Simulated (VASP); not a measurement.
# BaWS3 (Pm-3m) in VASP: notebook

BaWS3 is run at these levels: LDA; tasks: single point, relaxation of cell and atoms.

Program: VASP 6.6.1. These are calculated values, not measurements. Logs are shortened: lines on timing, memory, paths and dates and some standing lists are left out, and cuts for length are marked.

### Step 1. The cell of the first run

It takes space group Pm-3m (No. 221, cubic). Conventional cell: a = 4.710 Å, b = 4.710 Å, c = 4.710 Å, α = 90.00°, β = 90.00°, γ = 90.00°. Within 4.4 Å of Ba (site symmetry m-3m) lie 12 S at 3.33 Å and 8 W at 4.08 Å. Within 3.1 Å of W (site symmetry m-3m) lie 6 S at 2.35 Å. Within 3.1 Å of S (site symmetry 4/mmm) lie 2 W at 2.35 Å.

### Step 2. Single point, LDA

The input, INCAR:

```
PREC = Accurate ; ENCUT = 520
EDIFF = 1E-6 ; ISMEAR = -1
SIGMA = 0.02 ; LREAL = F
LASPH = T ; NELM = 100
ALGO = Normal ; ISIF = 2
LWAVE = F ; LCHARG = T
GGA = CA ; LELF = T
LVHAR = T ; NBANDS = 29
```

The input, KPOINTS:

```
Automatic mesh
0
Gamma
  4 4 4
```

The input, POSCAR:

```
BaWS3
1.0
    4.7095070790      0.0000000000      0.0000000000
    0.0000000000      4.7095070790      0.0000000000
    0.0000000000      0.0000000000      4.7095070790
Ba W S
1 1 3
Direct
    0.0000000000      0.0000000000      0.0000000000
    0.5000000000      0.5000000000      0.5000000000
    0.5000000000      0.5000000000      0.0000000000
    0.5000000000      0.0000000000      0.5000000000
    0.0000000000      0.5000000000      0.5000000000
```

Potentials or basis: VASP PAW LDA potentials, release 64 (Ba_sv, W_sv, S).

On the command line:

```console
> cat potpaw_LDA.64/Ba_sv/POTCAR potpaw_LDA.64/W_sv/POTCAR potpaw_LDA.64/S/POTCAR > POTCAR
> mpirun -np 1 vasp_std > vasp.out
```

OUTCAR:

```text
PREC = Accurate
   ENCUT = 520
   EDIFF = 1E-6
   ISMEAR = -1
   LREAL = F
   LASPH = T
   NELM = 100
   ISIF = 2
   GGA = CA

 ion  position               nearest neighbor table
   1  0.000  0.000  0.000-   3 3.33   4 3.33   5 3.33   4 3.33   5 3.33   3 3.33   5 3.33   5 3.33
                             3 3.33   4 3.33   4 3.33   3 3.33   2 4.08   2 4.08   2 4.08   2 4.08
   2  0.500  0.500  0.500-   3 2.35   4 2.35   5 2.35   3 2.35   4 2.35   5 2.35   1 4.08   1 4.08
                             1 4.08   1 4.08   1 4.08   1 4.08   1 4.08   1 4.08
   3  0.500  0.500  0.000-   2 2.35   2 2.35   1 3.33   1 3.33   1 3.33   1 3.33
   4  0.500  0.000  0.500-   2 2.35   2 2.35   1 3.33   1 3.33   1 3.33   1 3.33
   5  0.000  0.500  0.500-   2 2.35   2 2.35   1 3.33   1 3.33   1 3.33   1 3.33

  LATTYP: Found a simple cubic cell.
 ALAT       =     4.7095070790

  Lattice vectors:

 A1 = (   4.7095070790,   0.0000000000,   0.0000000000)
 A2 = (   0.0000000000,   4.7095070790,   0.0000000000)
 A3 = (   0.0000000000,   0.0000000000,   4.7095070790)

Analysis of symmetry for initial positions (statically):
=====================================================================
 Subroutine PRICEL returns:
 Original cell was already a primitive cell.

 Routine SETGRP: Setting up the symmetry group for a
 simple cubic supercell.

 Subroutine GETGRP returns: Found 48 space group operations
 (whereof 48 operations were pure point group operations)
 out of a pool of 48 trial point group operations.

The static configuration has the point symmetry O_h .

Analysis of symmetry for dynamics (positions and initial velocities):
=====================================================================
 Subroutine PRICEL returns:
 Original cell was already a primitive cell.

 Routine SETGRP: Setting up the symmetry group for a
 simple cubic supercell.

 Subroutine GETGRP returns: Found 48 space group operations
 (whereof 48 operations were pure point group operations)
 out of a pool of 48 trial point group operations.

The dynamic configuration has the point symmetry O_h .

 Subroutine INISYM returns: Found 48 space group operations
 (whereof 48 operations are pure point group operations),
 and found     1 'primitive' translations

----------------------------------------------------------------------------------------

                                     Primitive cell

  volume of cell :     104.4543

  direct lattice vectors                    reciprocal lattice vectors
     4.709507079  0.000000000  0.000000000     0.212336447  0.000000000  0.000000000
     0.000000000  4.709507079  0.000000000     0.000000000  0.212336447  0.000000000
     0.000000000  0.000000000  4.709507079     0.000000000  0.000000000  0.212336447

  length of vectors
     4.709507079  4.709507079  4.709507079     0.212336447  0.212336447  0.212336447

  position of ions in fractional coordinates (direct lattice)
     0.000000000  0.000000000  0.000000000
     0.500000000  0.500000000  0.500000000
     0.500000000  0.500000000  0.000000000
     0.500000000  0.000000000  0.500000000
     0.000000000  0.500000000  0.500000000

  ion indices of the primitive-cell ions
   primitive index   ion index
                 1           1
                 2           2
                 3           3
                 4           4
                 5           5

----------------------------------------------------------------------------------------

 KPOINTS: Automatic mesh

Automatic generation of k-mesh.
 Grid dimensions read from file:
 generate k-points for:    4    4    4

 Generating k-lattice:

  Cartesian coordinates                     Fractional coordinates (reciprocal lattice)
     0.053084112  0.000000000  0.000000000     0.250000000  0.000000000  0.000000000
     0.000000000  0.053084112  0.000000000     0.000000000  0.250000000  0.000000000
     0.000000000  0.000000000  0.053084112     0.000000000  0.000000000  0.250000000

  Length of vectors
     0.053084112  0.053084112  0.053084112

  Shift w.r.t. Gamma in fractional coordinates (k-lattice)
     0.000000000  0.000000000  0.000000000

 Subroutine IBZKPT returns following result:
 ===========================================

 Found     10 irreducible k-points:

 Following reciprocal coordinates:
            Coordinates               Weight
  0.000000  0.000000  0.000000      1.000000
  0.250000  0.000000  0.000000      6.000000
  0.500000  0.000000  0.000000      3.000000
  0.250000  0.250000  0.000000     12.000000
  0.500000  0.250000  0.000000     12.000000
  0.500000  0.500000  0.000000      3.000000
  0.250000  0.250000  0.250000      8.000000
  0.500000  0.250000  0.250000     12.000000
  0.500000  0.500000  0.250000      6.000000
  0.500000  0.500000  0.500000      1.000000
   k-points           NKPTS =     10   k-points in BZ     NKDIM =     10   number of bands    NBANDS=     29
   number of dos      NEDOS =    301   number of ions     NIONS =      5
   total plane-waves  NPLWV =  46656
   dimension x,y,z NGX =    36 NGY =   36 NGZ =   36
   dimension x,y,z NGXF=    72 NGYF=   72 NGZF=   72
   ions per type =               1   1   3
   NGX,Y,Z   is equivalent  to a cutoff of  12.71, 12.71, 12.71 a.u.
   NGXF,Y,Z  is equivalent  to a cutoff of  25.42, 25.42, 25.42 a.u.
 SYSTEM =  unknown system
   PREC   = accura    normal or accurate (medium, high low for compatibility)
   ISTART =      0    job   : 0-new  1-cont  2-samecut
   ICHARG =      2    charge: 1-file 2-atom 10-const
   ISPIN  =      1    spin polarized calculation?
   LNONCOLLINEAR =      F non collinear calculations
   LSORBIT =      F    spin-orbit coupling
   LASPH  =      T    aspherical Exc in radial PAW
   ENCUT  =  520.0 eV  38.22 Ry    6.18 a.u.   8.76  8.76  8.76*2*pi/ulx,y,z
   NELM   =    100;   NELMIN=  2; NELMDL= -5     # of ELM steps
   EDIFF  = 0.1E-05   stopping-criterion for ELM
   LREAL  =      F    real-space projection
   EDIFFG = 0.1E-04   stopping-criterion for IOM
   NSW    =      0    number of steps for IOM
   IBRION =     -1    ionic relax: 0-MD 1-quasi-New 2-CG
   NFREE  =      0    steps in history (QN), initial steepest desc. (CG)
   ISIF   =      2    stress and relaxation
   ISYM   =      2    0-nonsym 1-usesym 2-fastsym
   POTIM  = 0.5000    time-step for ionic-motion
   TEBEG  =    0.0;   TEEND  =   0.0 temperature during run
   PSTRESS=    0.0 pullay stress
   NELECT =      42.0000    total number of electrons
   NUPDOWN=      -1.0000    fix difference up-down
   EMIN   =  10.00;   EMAX   =-10.00  energy-range for DOS
   EFERMI =   0.00;   METHOD = LEGACY
   ISMEAR =    -1;   SIGMA  =   0.02  broadening in eV -4-tet -1-fermi 0-gaus
   EFERMI_NEDOS =   21; number of points for ismear=-14 and -15
   IALGO  =     38    algorithm
   IMIX   =      4    mixing-type and parameters
     AMIX     =   0.40;   BMIX     =  1.00
     AMIX_MAG =   1.60;   BMIX_MAG =  1.00
  volume/ion in A,a.u.               =      20.89       140.98
  Fermi-wavevector in a.u.,A,eV,Ry     =   1.208321  2.283396 19.865059  1.460041
  Thomas-Fermi vector in A             =   2.343933
   LORBIT       =      0    0 simple, 1 ext, 2 COOP (PROOUT), +10 PAW based schemes
   GGA     = CA    functional components
   LHFCALC =     F    Hartree Fock is set to
   AEXX    =    0.0000 exact exchange contribution
   IVDW    =     0    specifies the selected vdW correction
   LEPSILON=     F    determine dielectric tensor
   LRPA    =     F    only Hartree local field effects (RPA)
 non-spin polarized calculation
  energy-cutoff  :      520.00
  volume of cell :      104.45
 maximum number of plane-waves:      2832
 NGX is ok and might be reduce to    36
   NGX = 17   NGY = 17   NGZ = 17

 number of electron      42.0000011 magnetization

 Free energy of the ion-electron system (eV)
  ---------------------------------------------------
  ext. energy  EPLUGINS =         0.00000000
  ---------------------------------------------------
  free energy    TOTEN  =       -35.71489887 eV

  energy without entropy =      -35.70170733  energy(sigma->0) =      -35.70830310

 E-fermi :   6.1761     XC(G=0): -10.7233

 val. band max:        6.1760073841   @ k =   0.2500   0.0000   0.0000
 cond. band min:       6.2062502428   @ k =   0.2500   0.2500   0.2500
 fundamental gap:      0.0302428586
 Fermi energy:         6.1761265508

 k-point     1 :       0.0000    0.0000    0.0000
  band No.  band energies     occupation
      1     -68.5011      2.00000
      2     -33.0039      2.00000
      3     -33.0039      2.00000
      4     -33.0039      2.00000
      5     -21.4775      2.00000
      6      -8.4545      2.00000
[... 21 lines left out ...]
     28       8.5155      0.00000
     29       9.8452      0.00000

 k-point     2 :       0.2500    0.0000    0.0000
  band No.  band energies     occupation
      1     -68.5011      2.00000
      2     -33.0075      2.00000
      3     -33.0039      2.00000
      4     -33.0039      2.00000
      5     -21.4715      2.00000
      6      -8.5033      2.00000
[... 21 lines left out ...]
     28       9.5659      0.00000
     29      10.1727      0.00000

 k-point     3 :       0.5000    0.0000    0.0000
  band No.  band energies     occupation
      1     -68.5011      2.00000
      2     -33.0110      2.00000
      3     -33.0038      2.00000
      4     -33.0038      2.00000
      5     -21.4654      2.00000
      6      -8.6156      2.00000
[... 21 lines left out ...]
     28      10.5285      0.00000
     29      11.5159      0.00000

 k-point     4 :       0.2500    0.2500    0.0000
  band No.  band energies     occupation
      1     -68.5011      2.00000
      2     -33.0074      2.00000
      3     -33.0074      2.00000
      4     -33.0038      2.00000
      5     -21.4660      2.00000
      6      -8.3557      2.00000
[... 149 lines left out ...]
     28      10.9580      0.00000
     29      11.0625      0.00000

 k-point     9 :       0.5000    0.5000    0.2500
  band No.  band energies     occupation
      1     -68.5010      2.00000
      2     -33.0107      2.00000
      3     -33.0107      2.00000
      4     -33.0071      2.00000
      5     -21.4508      2.00000
      6      -7.4123      2.00000
[... 21 lines left out ...]
     28      10.5841      0.00000
     29      11.2753      0.00000

 k-point    10 :       0.5000    0.5000    0.5000
  band No.  band energies     occupation
      1     -68.5010      2.00000
      2     -33.0106      2.00000
      3     -33.0106      2.00000
      4     -33.0106      2.00000
      5     -21.4461      2.00000
      6      -6.9628      2.00000
[... 21 lines left out ...]
     28      10.9777      0.00000
     29      10.9777      0.00000

------------------------ aborting loop because EDIFF is reached ----------------------------------------

  FORCE on cell =-STRESS in cart. coord.  units (eV):
  Direction    XX          YY          ZZ          XY          YZ          ZX
  --------------------------------------------------------------------------------------
  -------------------------------------------------------------------------------------
  Total        0.5373668      0.5373668      0.5373668     -0.0000000     -0.0000000      0.0000000
  in kB        8.2424265      8.2424265      8.2424265     -0.0000000     -0.0000000      0.0000000
  external PRESSURE =       8.2424265 kB  Pullay stress =       0.0000000 kB

 VOLUME and BASIS-vectors are now :
 -----------------------------------------------------------------------------
  energy-cutoff  :      520.00
  volume of cell :      104.45
      direct lattice vectors                 reciprocal lattice vectors
     4.709507079  0.000000000  0.000000000     0.212336447  0.000000000  0.000000000
     0.000000000  4.709507079  0.000000000     0.000000000  0.212336447  0.000000000
     0.000000000  0.000000000  4.709507079     0.000000000  0.000000000  0.212336447

 POSITION                                       TOTAL-FORCE (eV/Angst)
 -----------------------------------------------------------------------------------
      0.00000      0.00000      0.00000         0.000000      0.000000      0.000000
      2.35475      2.35475      2.35475         0.000000      0.000000      0.000000
      2.35475      2.35475      0.00000         0.000000      0.000000      0.000000
      2.35475      0.00000      2.35475         0.000000      0.000000      0.000000
      0.00000      2.35475      2.35475         0.000000      0.000000      0.000000
 -----------------------------------------------------------------------------------
    total drift:                                0.000000      0.000000      0.000000

  FREE ENERGIE OF THE ION-ELECTRON SYSTEM (eV)
  ---------------------------------------------------
  free  energy   TOTEN  =       -35.7148988725 eV

  energy  without entropy=      -35.7017073314  energy(sigma->0) =      -35.70830310
```

It took 18 s on 1 thread of Intel Xeon Platinum 8375C at 2.90GHz (Ice Lake), shared host; peak memory 0.18 GiB.

Results:

- Free energy: -35.7149 eV
- Pressure: 0.8 GPa
- Band gap on the k mesh: zero (band 21 reaches 7.88 eV, above the bottom of band 22 at 4.97 eV)

Levels at points of the mesh, in eV from the Fermi level:
```csv
k point,band 18,band 19,band 20,band 21,band 22,band 23
"(0.00, 0.00, 0.00)",-2.11,-2.11,-2.11,-1.21,-1.21,-1.21
"(0.50, 0.00, 0.00)",-3.41,-1.97,-1.85,-1.85,0.67,1.20
"(0.50, 0.50, 0.00)",-2.78,-2.78,-0.92,1.01,1.01,1.08
"(0.50, 0.50, 0.50)",-0.75,-0.75,-0.75,1.70,1.70,1.70
```

Caveat: spin-orbit coupling is left out, which moves the levels of the heavy elements.

### Step 3. Relaxation of cell and atoms, LDA

This run uses another cell than the first one, of 26.97 Å³/atom, 1.291 times its volume.

The input, INCAR:

```
PREC = Accurate ; ENCUT = 600
EDIFF = 1E-7 ; ISMEAR = -1
SIGMA = 0.02 ; LREAL = F
LASPH = T ; NELM = 60
ALGO = Normal ; ISIF = 3
LWAVE = F ; LCHARG = F
IBRION = 2 ; NSW = 100
EDIFFG = -0.01
```

KPOINTS is that of step 2.

POSCAR: that of step 2 with these lines changed.

```diff
@@ -2,5 +2,5 @@
 1.0
-    4.7095070790      0.0000000000      0.0000000000
-    0.0000000000      4.7095070790      0.0000000000
-    0.0000000000      0.0000000000      4.7095070790
+    5.1282000000      0.0000000000      0.0000000000
+    0.0000000000      5.1282000000      0.0000000000
+    0.0000000000      0.0000000000      5.1282000000
 Ba W S
```

Potentials or basis: VASP PAW LDA potentials, release 64 (Ba_sv, W_sv, S).

On the command line:

```console
> cat potpaw_LDA.64/Ba_sv/POTCAR potpaw_LDA.64/W_sv/POTCAR potpaw_LDA.64/S/POTCAR > POTCAR
> mpirun -np 1 vasp_std > vasp.out
```

Wall time 100 s (1 thread of Intel Xeon Platinum 8375C at 2.90GHz (Ice Lake), shared host); peak memory 0.24 GiB.

Results (log left out):

| Property | Result |
| --- | --- |
| Free energy | -35.7193 eV |
| Relaxed volume | 21.06 Å³/atom |
| Relaxed cell | a = 4.722 Å, b = 4.722 Å, c = 4.722 Å, α = 90.00°, β = 90.00°, γ = 90.00° |
| Space group after relaxing (to 0.05 Å) | Pm-3m (No. 221) |
| Energy gained by relaxing | 361.1 meV/atom |
| Ionic steps | 4 |
| Pressure after relaxing | 0.0 GPa |
| Band gap on the k mesh | zero (band 21 reaches 7.77 eV, above the bottom of band 22 at 4.88 eV) |

Step by step:
```csv
step,energy change (eV),largest force (eV/Å),pressure (GPa),volume (Å³)
1,0.0000,0.0000,-15.56,134.86
2,-0.7819,0.0000,24.64,89.92
3,-1.8046,0.0000,-0.57,105.81
4,-1.8056,0.0000,-0.02,105.28
```

Final structure:
```
Ba W S
1.0
     4.72190    0.00000    0.00000
     0.00000    4.72190    0.00000
     0.00000    0.00000    4.72190
Ba W S
1 1 3
Direct
  0.00000 0.00000 0.00000
  0.50000 0.50000 0.50000
  0.50000 0.50000 0.00000
  0.50000 0.00000 0.50000
  0.00000 0.50000 0.50000
```

Levels at points of the mesh, in eV from the Fermi level:
```tsv
k point	band 17	band 18	band 19	band 20	band 21	band 22	band 23	band 24
(0.00, 0.00, 0.00)	-2.34	-2.08	-2.08	-2.08	-1.21	-1.21	-1.21	0.30
(0.50, 0.00, 0.00)	-3.60	-3.37	-1.94	-1.84	-1.84	0.65	1.18	1.18
(0.50, 0.50, 0.00)	-3.61	-2.76	-2.76	-0.92	1.00	1.00	1.07	1.18
(0.50, 0.50, 0.50)	-5.30	-0.75	-0.75	-0.75	1.68	1.68	1.68	3.18
```

Caveat: the volume moved by over 15 % at a fixed basis, so the end points are rough; spin-orbit coupling is left out, which moves the levels of the heavy elements.
